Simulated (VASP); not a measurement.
Input:

```
SmCl2
1.0
    7.03619     0.00000     0.00000
    0.00000     7.03619     0.00000
    0.00000     0.00000     3.50225
Sm Cl
2 4
Direct
  0.00000   0.00000   0.00000
  0.50000   0.50000   0.50000
  0.27919   0.27919   0.00000
  0.72081   0.72081   0.00000
  0.22081   0.77919   0.50000
  0.77919   0.22081   0.50000
```

Method: PBEsol GGA, VASP's PBE PAW potentials (set 64) (plane waves; VASP). Numerical set-up: 300 eV cut-off, 3×3×6 Γ-centred mesh, Fermi-Dirac smearing of 0.14 eV, potentials Sm Cl.

The run has a spin-polarised start and ends ferromagnetic. Other spin orders were not tried in this run.

Question: Give the spin-up energies of bands 27 to 40 at the high-symmetry points, in eV from the Fermi level.

Answer: 
```
band      Γ      X      M      Z      R      A
----  -----  -----  -----  -----  -----  -----
27    -0.40  -0.36  -0.41  -0.28  -0.29  -0.25
28    -0.40  -0.36  -0.41  -0.28  -0.29  -0.25
29    -0.32  -0.29  -0.31  -0.24  -0.23  -0.22
30    -0.32  -0.29  -0.31  -0.24  -0.23  -0.22
31    -0.26  -0.23  -0.22  -0.22  -0.20  -0.20
32    -0.26  -0.23  -0.22  -0.22  -0.20  -0.20
33    -0.25  -0.22  -0.21  -0.20  -0.19  -0.20
34    -0.23  -0.22  -0.21  -0.20  -0.19  -0.20
35    -0.22  -0.20  -0.21  -0.20  -0.15  -0.20
36    -0.18  -0.20  -0.21  -0.20  -0.15  -0.20
37    -0.05  -0.04  -0.12  -0.13  -0.09  -0.13
38    -0.05  -0.04  -0.12  -0.13  -0.09  -0.13
39     0.00   0.02   0.00   1.18   0.60   0.93
40     0.01   0.02   0.00   1.18   0.60   0.93
```

Question: Give the spin-down energies of bands 27 to 40 at the high-symmetry points, in eV from the Fermi level.

Answer: 
| band | Γ | X | M | Z | R | A |
|---|---|---|---|---|---|---|
| 27 | 2.14 | 2.79 | 3.19 | 2.95 | 3.10 | 2.61 |
| 28 | 2.38 | 2.79 | 3.19 | 2.95 | 3.10 | 2.61 |
| 29 | 3.10 | 3.32 | 3.45 | 3.33 | 3.43 | 3.30 |
| 30 | 3.10 | 3.32 | 3.45 | 3.33 | 3.43 | 3.30 |
| 31 | 3.50 | 3.43 | 3.46 | 3.43 | 3.44 | 3.43 |
| 32 | 3.50 | 3.43 | 3.46 | 3.43 | 3.44 | 3.43 |
| 33 | 3.56 | 3.62 | 3.62 | 3.52 | 3.46 | 3.44 |
| 34 | 3.57 | 3.62 | 3.62 | 3.52 | 3.46 | 3.44 |
| 35 | 3.57 | 3.66 | 3.63 | 3.65 | 3.59 | 3.68 |
| 36 | 3.68 | 3.66 | 3.63 | 3.65 | 3.59 | 3.68 |
| 37 | 3.73 | 3.70 | 3.70 | 3.75 | 3.75 | 3.77 |
| 38 | 3.75 | 3.70 | 3.70 | 3.75 | 3.75 | 3.77 |
| 39 | 3.80 | 3.75 | 3.71 | 3.80 | 3.83 | 3.77 |
| 40 | 3.80 | 3.76 | 3.71 | 3.81 | 3.83 | 3.79 |

The run reports no gap, but this isn't a sound verdict on SmCl2. Plain PBEsol, with no Hubbard U, puts the partly filled Sm 4f bands at the Fermi level, and the smearing is about as wide as those bands. It spreads the electrons over all of them and shifts the Fermi level, so a small gap among them can't be ruled in or out here.

The structure is a hypothetical rutile-type cell from a computed database; real SmCl2 has the PbCl2-type structure. The cell was not relaxed at this level.
